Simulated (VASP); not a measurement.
These are PBEsol GGA, VASP's PBE PAW potentials (set 64) (plane waves; VASP 6.6.1) values and carry that method's errors.

VASP input:

INCAR:
```
LREAL = .FALSE.
EDIFF = 1E-7   ! SCF stop (eV)
ICHARG = 11
PREC = Accurate
LCHARG = .FALSE.
LMAXMIX = 4   ! l cut-off of mixed one-centre charges
LORBIT = 11   ! lm-projected
LWAVE = .FALSE.
SYSTEM = InAgO2
LASPH = .TRUE.
SIGMA = 0.05
GGA = PS   ! PBEsol
ISMEAR = 0   ! Gaussian
NELM = 100   ! most electronic steps
ENCUT = 520   ! plane-wave cut-off (eV)
ALGO = Normal
```

### POSCAR
```
InAgO2
1
    1.6435646223     0.9489128989     6.2720811199
   -1.6435646223     0.9489128989     6.2720811199
    0.0000000000    -1.8978248057     6.2720811209
In Ag O
1 1 2
Direct
  0.5000000000   0.5000000000   0.5000000000
  1.0000000000   1.0000000000   1.0000000000
  0.8905590452   0.8905590452   0.8905590452
  0.1094409548   0.1094409548   0.1094409548
```

KPOINTS:
```
k-points along high-symmetry lines
12
Line-mode
Reciprocal
  0.000000   0.000000   0.000000 ! GAMMA
  0.500000   0.500000   0.500000 ! T

  0.500000   0.500000   0.500000 ! T
  0.818283   0.181717   0.500000 ! H_2

  0.500000  -0.181717   0.181717 ! H_0
  0.500000   0.000000   0.000000 ! L

  0.500000   0.000000   0.000000 ! L
  0.000000   0.000000   0.000000 ! GAMMA

  0.000000   0.000000   0.000000 ! GAMMA
  0.340858  -0.340858   0.000000 ! S_0

  0.659142   0.000000   0.340858 ! S_2
  0.500000   0.000000   0.500000 ! F

  0.500000   0.000000   0.500000 ! F
  0.000000   0.000000   0.000000 ! GAMMA
```

POTCAR, in this order: In_d Ag O (PBE.64 set). Program: vasp_std. Read from the step before: CHGCAR.

What VASP printed:

### OSZICAR
```
       N       E                     dE             d eps       ncg     rms          rms(c)
DAV:   1     0.344988608685E+03    0.34499E+03   -0.18484E+04  3740   0.204E+03
DAV:   2     0.148037362541E+02   -0.33018E+03   -0.31847E+03  4028   0.494E+02
DAV:   3    -0.190397571253E+02   -0.33843E+02   -0.33054E+02  4480   0.151E+02
DAV:   4    -0.201190069649E+02   -0.10792E+01   -0.10762E+01  4192   0.283E+01
DAV:   5    -0.201539612769E+02   -0.34954E-01   -0.34947E-01  5078   0.515E+00
DAV:   6    -0.201552146796E+02   -0.12534E-02   -0.12534E-02  4596   0.766E-01
DAV:   7    -0.201552731282E+02   -0.58449E-04   -0.58448E-04  5412   0.141E-01
DAV:   8    -0.201552735089E+02   -0.38068E-06   -0.38138E-06  4518   0.129E-02
DAV:   9    -0.201552735142E+02   -0.52810E-08   -0.49643E-08  3186   0.176E-03
   1 F= -.20155274E+02 E0= -.20155270E+02  d E =-.656075E-05
```

File OUTCAR:
```
 val. band max:        5.2634096590   @ k =   0.5723   0.0000   0.4277

 cond. band min:       5.5154713853   @ k =   0.0000   0.0000   0.0000



 k-point     1 :       0.0000    0.0000    0.0000
  band No.  band energies     occupation
      1     -13.4066      2.00000
      2     -12.0812      2.00000
      3      -8.0886      2.00000
      4      -8.0886      2.00000
      5      -7.9615      2.00000
      6      -7.6656      2.00000
      7      -7.6656      2.00000
      8      -1.1017      2.00000
      9       1.7436      2.00000
     10       2.2211      2.00000
     11       2.2211      2.00000
     12       2.4360      2.00000
     13       2.4360      2.00000
     14       2.5031      2.00000
     15       3.0544      2.00000
     16       3.0544      2.00000
     17       4.5191      2.00000
     18       4.5191      2.00000
     19       5.5155      0.00050
     20       9.5722      0.00000
     21      10.5380      0.00000
     22      15.7621      0.00000

 k-point     2 :       0.0455    0.0455    0.0455
  band No.  band energies     occupation
      1     -13.4045      2.00000
      2     -12.0844      2.00000
      3      -8.0885      2.00000
      4      -8.0885      2.00000
      5      -7.9609      2.00000
      6      -7.6656      2.00000
      7      -7.6656      2.00000
      8      -1.0884      2.00000
      9       1.7419      2.00000
     10       2.2135      2.00000
     11       2.2135      2.00000
     12       2.4360      2.00000
     13       2.4360      2.00000
     14       2.4704      2.00000
     15       3.0670      2.00000
     16       3.0670      2.00000
     17       4.5139      2.00000
     18       4.5139      2.00000
     19       5.5452      0.00002
     20       9.5647      0.00000
     21      10.5409      0.00000
     22      15.7369      0.00000

 k-point     3 :       0.0909    0.0909    0.0909
  band No.  band energies     occupation
      1     -13.3985      2.00000
      2     -12.0941      2.00000
...
```

The density is held fixed in this step, so its total energy and stress have no physical meaning. Unless said otherwise, spin-orbit coupling is left out, though it shifts the bands of the heavy elements here.

The structure comes from a computed database's InAgO2 entry (R-3m); how it stands against other phases isn't given here. It was relaxed first.
